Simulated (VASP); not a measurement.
Calculation: PBEsol GGA, VASP's PBE PAW potentials (set 64) (plane waves; VASP).

VASP input:

### POSCAR
```
C
1
   -0.0000000000     1.7424402876     1.7424402876
    1.7424402876    -0.0000000000     1.7424402876
    1.7424402876     1.7424402876     0.0000000000
C
2
Direct
  0.0000000000   0.0000000000   0.0000000000
  0.2500000000   0.2500000000   0.2500000000
```

KPOINTS:
```
K-points
0
G
13 13 13
```

**INCAR**
```
ISMEAR=0   ! Gaussian
PREC=Accurate
EDIFF=1E-6   ! SCF stop (eV)
IBRION=2
LCHARG=.FALSE.
GGA=PS   ! PBEsol
LREAL=.FALSE.
SIGMA=0.05   ! width (eV)
ISIF=3   ! ions, shape and volume
ENCUT=620   ! plane-wave cut-off (eV)
PSTRESS=300
SYSTEM=C
ALGO=Normal   ! blocked Davidson
NELM=100   ! most electronic steps
LWAVE=.FALSE.
LASPH=.TRUE.   ! aspherical one-centre terms
NSW=40
EDIFFG=-0.02
```

POTCAR, in this order: C (PBE.64 set). Program: vasp_std.

Estimate the energy per atom (σ→0), without the PV term.

| Property | Value |
|---|---|
| energy per atom (σ→0) | -9.597 eV/atom |

File OSZICAR:
```
...
DAV:   5    -0.200018403692E+02   -0.34085E-07   -0.34085E-07  1488   0.519E-03    0.609E+00
DAV:   6    -0.194020248981E+02    0.59982E+00   -0.46130E-01  1384   0.539E+00    0.361E+00
DAV:   7    -0.191945849110E+02    0.20744E+00   -0.50395E-01  1584   0.569E+00    0.803E-01
DAV:   8    -0.191946620285E+02   -0.77117E-04   -0.16024E-03  1368   0.512E-01    0.301E-02
DAV:   9    -0.191946657003E+02   -0.36718E-05   -0.33218E-05  1912   0.552E-02    0.231E-02
DAV:  10    -0.191946702443E+02   -0.45440E-05   -0.27360E-06  1432   0.203E-02    0.500E-03
DAV:  11    -0.191946701249E+02    0.11946E-06   -0.26945E-08   680   0.176E-03
   1 F= -.17213534E+02 E0= -.17213534E+02  d E =-.172135E+02
```

The compound is C in the diamond structure. It was relaxed first under an external pressure of 30 GPa. With PSTRESS set, F and E0 in the last line of OSZICAR include the PV term, so they are enthalpies of the two-atom cell; the energy in the table leaves it out.
